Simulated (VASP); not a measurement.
These are PBEsol GGA, VASP's PBE PAW potentials (set 64) (plane waves; VASP 6.6.1) values and carry that method's errors.

VASP ran on this input.

### POSCAR
```
Cu3Au
1
    3.7137839011     0.0000000000     0.0000000000
    0.0000000000     3.7137839011    -0.0000000000
    0.0000000000    -0.0000000000     3.7137839011
Cu Au
3 1
Direct
  0.0000000000   0.5000000000   0.5000000000
  0.5000000000   0.0000000000   0.5000000000
  0.5000000000   0.5000000000   0.0000000000
  0.0000000000   0.0000000000   0.0000000000
```

**KPOINTS**
```
Regular mesh
0
Gamma
  8 8 8
```

**INCAR**
```
ALGO = Normal
EDIFF = 1E-7
EDIFFG = -0.01
ENCUT = 480
GGA = PS
IBRION = 2
ISIF = 3
ISMEAR = 1
LASPH = .TRUE.
LCHARG = .FALSE.
LMAXMIX = 6
LREAL = .FALSE.
LWAVE = .FALSE.
NELM = 100
NSW = 40
PREC = Accurate
PSTRESS = 200
SIGMA = 0.1
SYSTEM = Cu3Au
```

POTCAR, in this order: Cu Au (PBE.64 set). Program: vasp_std.

Energy and stress use the plane-wave basis of the starting cell. Unless said otherwise, spin-orbit coupling is left out, though it shifts the bands of the heavy elements here.

Problem. Estimate the energy per atom (σ→0), volume per atom, band gap (on the k-mesh).

Solution. 
* **energy per atom (σ→0)**: -4.192 eV/atom
* **band gap (on the k-mesh)**: none (metal, semimetal or under 0.01 eV)
* **volume per atom**: 11.68 Å³/atom

**OSZICAR**
```
...
DAV:   3    -0.167689729456E+02    0.56049E-03   -0.33797E-03  2048   0.175E+00    0.773E-02
DAV:   4    -0.167689349938E+02    0.37952E-04   -0.14510E-04  2736   0.223E-01    0.553E-02
DAV:   5    -0.167689161527E+02    0.18841E-04   -0.65048E-05  2920   0.202E-01    0.176E-02
DAV:   6    -0.167689128597E+02    0.32930E-05   -0.11080E-05  2744   0.603E-02    0.750E-03
DAV:   7    -0.167689124435E+02    0.41624E-06   -0.34328E-06  2774   0.303E-02    0.194E-03
DAV:   8    -0.167689122994E+02    0.14409E-06   -0.34808E-07  1368   0.820E-03    0.223E-04
DAV:   9    -0.167689123086E+02   -0.92014E-08   -0.34110E-08   922   0.237E-03
   7 F= -.10936238E+02 E0= -.10935109E+02  d E =-.451145E-04
```

The compound is Cu3Au in the L1_2 structure. This run relaxes it under an external pressure of 20 GPa. F and E0 in the last line of the OSZICAR include the pressure-volume term, while the energy per atom given above leaves it out. Symmetry was kept, so distortions that lower it aren't found.
